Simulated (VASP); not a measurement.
A convergence study with VASP on HfN (rock salt): a few settings are varied, all else stays as given below, so the limit is that of these other settings. The cell's lengths are 1 % over those of the tabulated start and one atom is moved, so it is off equilibrium.

```yaml
crystal:
  lattice:
    - [0.00000, 2.28260, 2.28260]
    - [2.28260, 0.00000, 2.28260]
    - [2.28260, 2.28260, 0.00000]
  atoms:
    - { symbol: Hf, position: [0.00000, 0.00000, 0.00000] }
    - { symbol: N, position: [0.48673, 0.51327, 0.51327] }
```

Computed with PBEsol GGA, VASP's PBE PAW potentials (set 64) (plane waves; VASP 6.6.1). The last row used: LREAL = Auto, 700 eV cut-off, 11×11×11 Γ-centred mesh, first-order Methfessel-Paxton smearing of 0.10 eV, potentials Hf_pv N.

```csv
setting,E (eV/atom),pressure (GPa),largest force (eV/Å),plane waves
"ENCUT = 400, LREAL = .FALSE., PREC = Normal",-11.4623,-15.52,0.607,444
"ENCUT = 500, LREAL = .FALSE., PREC = Normal",-11.4605,-12.58,0.607,620
"ENCUT = 600, LREAL = .FALSE., PREC = Normal",-11.4614,-12.65,0.607,821
"ENCUT = 700, LREAL = .FALSE., PREC = Normal",___,-12.65,0.608,1011
"ENCUT = 500, LREAL = .FALSE., PREC = Accurate",-11.4605,-12.59,0.607,620
"ENCUT = 600, LREAL = .FALSE., PREC = Accurate",-11.4614,-12.65,0.607,821
"ENCUT = 400, LREAL = Auto, PREC = Normal",-11.4620,-15.51,0.607,444
"ENCUT = 500, LREAL = Auto, PREC = Normal",___,-12.59,___,620
"ENCUT = 600, LREAL = Auto, PREC = Normal",-11.4615,-12.68,0.607,821
"ENCUT = 700, LREAL = Auto, PREC = Normal",-11.4637,-12.64,0.609,1011
"ENCUT = 400, LREAL = Auto, PREC = Accurate",-11.4613,-15.60,0.607,444
"ENCUT = 500, LREAL = Auto, PREC = Accurate",-11.4607,-12.59,0.607,620
"ENCUT = 600, LREAL = Auto, PREC = Accurate",-11.4616,-12.65,0.607,821
"ENCUT = 700, LREAL = Auto, PREC = Accurate",-11.4640,-12.64,0.608,1011
```

Problem. Fill in the missing entries.

Solution. 
- ENCUT = 700, LREAL = .FALSE., PREC = Normal, E (eV/atom): -11.4635
- ENCUT = 500, LREAL = Auto, PREC = Normal, E (eV/atom): -11.4604
- ENCUT = 500, LREAL = Auto, PREC = Normal, largest force (eV/Å): 0.606

Left out are rungs that failed or repeat a setting and relaxations that didn't move; long series are thinned to 24 rows.

The compound is HfN in the rock salt structure. The cell was not relaxed at this level, it is distorted from the ideal structure. The electron count is odd and the run is not spin-polarised, which forces a metal.
